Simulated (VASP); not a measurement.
A VASP calculation is set up with these files.

File POSCAR:
```
AlB2
1.0
  1.4970540774  -2.5929732658   0.0000000000
  1.4970540774   2.5929732658   0.0000000000
  0.0000000000   0.0000000000   3.2763819322
Al B
1 2
Cart
  0.0000000000   0.0000000000   0.0000000000
  1.4970540774   0.8643261506   1.6381909661
  1.4970540774  -0.8643261506   1.6381909661
```

### KPOINTS
```
Regular mesh
0
Gamma
  11 11 8
```

INCAR:
```
! general
SYSTEM   = AlB2
PREC     = Accurate
ENCUT    = 520
LREAL    = .False.
LASPH    = .True.

! electronic loop
EDIFF    = 1E-6
NELM     = 100
ALGO     = Normal

! smearing
ISMEAR   = 1
SIGMA    = 0.1

! functional
GGA      = ML
LUSE_VDW = .True.
AGGAC    = 0.0
ZAB_VDW  = -1.8867

! ions
IBRION   = 2
NSW      = 60
ISIF     = 3
EDIFFG   = -0.02

! output
LWAVE    = .False.
LCHARG   = .False.
```

POTCAR, in this order: Al B (PBE.64 set). Program: vasp_std.

### Question
Translate this vdW-DF2 calculation to Quantum ESPRESSO's pw.x.

### Answer
One equivalent input (not run):
```
&CONTROL
  calculation = 'vc-relax'
  pseudo_dir = './pseudo'
  outdir = './out'
  tprnfor = .true.
  tstress = .true.
  nstep = 60
  forc_conv_thr = 0.00078
/
&SYSTEM
  ibrav = 0
  nat = 3
  ntyp = 2
  ecutwfc = 76
  occupations = 'smearing'
  smearing = 'methfessel-paxton'
  degauss = 0.00735
  input_dft = 'vdw-df2'
/
&ELECTRONS
  conv_thr = 7.3e-08
  electron_maxstep = 100
/
&IONS
/
&CELL
/
ATOMIC_SPECIES
  Al 26.982 Al.upf
  B 10.810 B.upf
CELL_PARAMETERS angstrom
     1.4970541   -2.5929733    0.0000000
     1.4970541    2.5929733   -0.0000000
    -0.0000000    0.0000000    3.2763819
ATOMIC_POSITIONS crystal
  Al   0.0000000  0.0000000  0.0000000
  B    0.3333330  0.6666670  0.5000000
  B    0.6666670  0.3333330  0.5000000
K_POINTS automatic
  11 11 8 0 0 0
```
The two are equivalent in intent, not identical: the potentials are each code's own (VASP's PAW set, PseudoDojo norm-conserving files in pw.x), so ENCUT and ecutwfc are chosen apart and not converted; conv_thr bounds pw.x's estimated SCF error, while EDIFF bounds the energy change between steps; forc_conv_thr acts on force components and is met together with etot_conv_thr.

The compound is AlB2 in the AlB2 type structure. This run relaxes it. Symmetry was kept, so distortions that lower it aren't found. The start is the result of an earlier pass.
